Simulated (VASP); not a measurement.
Given:

```yaml
crystal:
  lattice:
    - [5.98546, 0.00000, 0.00000]
    - [0.00000, 5.98546, 0.00000]
    - [0.00000, 0.00000, 4.16372]
  atoms:
    - { symbol: Rb, position: [0.00000, 0.50000, 0.50000] }
    - { symbol: Rb, position: [0.50000, 0.00000, 0.50000] }
    - { symbol: Mn, position: [0.00000, 0.00000, 0.00000] }
    - { symbol: F, position: [0.00000, 0.00000, 0.50000] }
    - { symbol: F, position: [0.77948, 0.77948, 0.00000] }
    - { symbol: F, position: [0.22052, 0.22052, 0.00000] }
    - { symbol: F, position: [0.22052, 0.77948, 0.00000] }
    - { symbol: F, position: [0.77948, 0.22052, 0.00000] }
```

Computed with PBEsol GGA, VASP's PBE PAW potentials (set 64) (plane waves; VASP). Settings: 400 eV cut-off, 3×3×4 Γ-centred mesh, Fermi-Dirac smearing of 0.050 eV, potentials Rb_sv Mn_pv F.

At this cut-off the stress carries a Pulay error, which pulls relaxed volumes low. The run has a spin-polarised start. With one Mn per cell the order is ferromagnetic. Other spin orders were not tried in this run.

### Question
What does the run give for the cell moment, energy per atom (σ→0), pressure?

### Answer

| Quantity | Value |
|---|---|
| cell moment | 4.00 μB |
| energy per atom (σ→0) | -518.0 kJ/mol of atoms |
| pressure | -6.30 GPa |

### Question
Give the moment on each site (PAW-sphere projection).

### Answer

```json
[
 {"site": "Rb1", "moment (μB)": "0.00"},
 {"site": "Rb2", "moment (μB)": "0.00"},
 {"site": "Mn3", "moment (μB)": "3.65"},
 {"site": "F4", "moment (μB)": "0.10"},
 {"site": "F5", "moment (μB)": "0.03"},
 {"site": "F6", "moment (μB)": "0.03"},
 {"site": "F7", "moment (μB)": "0.03"},
 {"site": "F8", "moment (μB)": "0.03"}
]
```

The absolute energy has meaning only against runs of the same code, potentials and settings.

The structure comes from a computed database's Rb2MnF5 entry (P4/mmm); how it stands against other phases isn't given here. The cell was not relaxed at this level.
